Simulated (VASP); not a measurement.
Input:

```yaml
crystal:
  lattice:
    - [3.51641, 0.00000, 0.00000]
    - [0.00000, 3.51641, 0.00000]
    - [0.00000, 0.00000, 3.51641]
  atoms:
    - { symbol: Al, position: [0.00000, 0.00000, 0.00000] }
    - { symbol: Ni, position: [0.00000, 0.50000, 0.50000], spin: 0.3 }
    - { symbol: Ni, position: [0.50000, 0.00000, 0.50000], spin: 0.3 }
    - { symbol: Ni, position: [0.50000, 0.50000, 0.00000], spin: 0.3 }
```

The numbers are results of revPBE GGA, VASP's PBE PAW potentials (set 64) (plane waves; VASP), not measurements. Settings: 520 eV cut-off, 9×9×9 Γ-centred mesh, first-order Methfessel-Paxton smearing of 0.10 eV, potentials Al Ni.

Problem. The job: Ni3Al (L1_2), 4 atoms, revPBE, static run, 520 eV, 9×9×9 Γ-centred mesh. Roughly how much core time does it take on a busy server core?

Solution. About 2 core-minutes (one run on a shared machine, a rough figure). It had 35 irreducible k-points, 20 bands, up to 1189 plane waves and 20 electronic steps.

The compound is Ni3Al in the L1_2 structure. This cell is one point of a volume scan, at 0.94 of the reference volume.
